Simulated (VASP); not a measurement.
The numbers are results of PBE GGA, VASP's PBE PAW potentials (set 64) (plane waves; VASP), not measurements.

A VASP calculation is set up with these files.

### INCAR
```
ALGO = Normal
EDIFF = 1E-6
ENCUT = 450
GGA = PE
ISMEAR = 0
LASPH = .True.
LCHARG = .False.
LORBIT = 11
LREAL = Auto
LVHAR = .True.
LWAVE = .False.
NELM = 100
NELMIN = 4
PREC = Normal
SIGMA = 0.05
SYMPREC = 1E-4
SYSTEM = SiC, (111) planes slid
```

File POSCAR:
```
SiC, (111) planes slid
1
    3.0829860000     0.0000000000     0.0000000000
   -1.5414930000     2.6699440000     0.0000000000
    0.9634330000     0.5562380000    15.1034830000
Si C
6 6
Direct
  0.9999580000   0.9999790000   0.0001000000
  0.5971810000   0.2985900000   0.1667670000
  0.1944030000   0.5972010000   0.3334330000
  0.7916250000   0.8958130000   0.5001000000
  0.3888470000   0.1944240000   0.6667670000
  0.9860690000   0.4930350000   0.8334330000
  0.9478750000   0.9739380000   0.1251000000
  0.5450970000   0.2725490000   0.2917670000
  0.1423190000   0.5711600000   0.4584330000
  0.7395420000   0.8697710000   0.6251000000
  0.3367640000   0.1683820000   0.7917670000
  0.9339860000   0.4669930000   0.9584330000
```

**KPOINTS**
```
Automatic mesh
0
Gamma
6 6 1
0 0 0
```

POTCAR, in this order: Si C (PBE.64 set). Program: vasp_std. Read from the step before: WAVECAR.

What will the output report for the number of irreducible k-points (NKPTS), largest plane-wave count, number of space-group operations, FFT grid (NGX, NGY, NGZ)?

```
Property                                      Result
--------------------------------------  ------------
number of irreducible k-points (NKPTS)            13
largest plane-wave count                        2725
number of space-group operations                   2
FFT grid (NGX, NGY, NGZ)                16 × 16 × 80
```

The cell is a supercell, built from SiC (zinc blende).
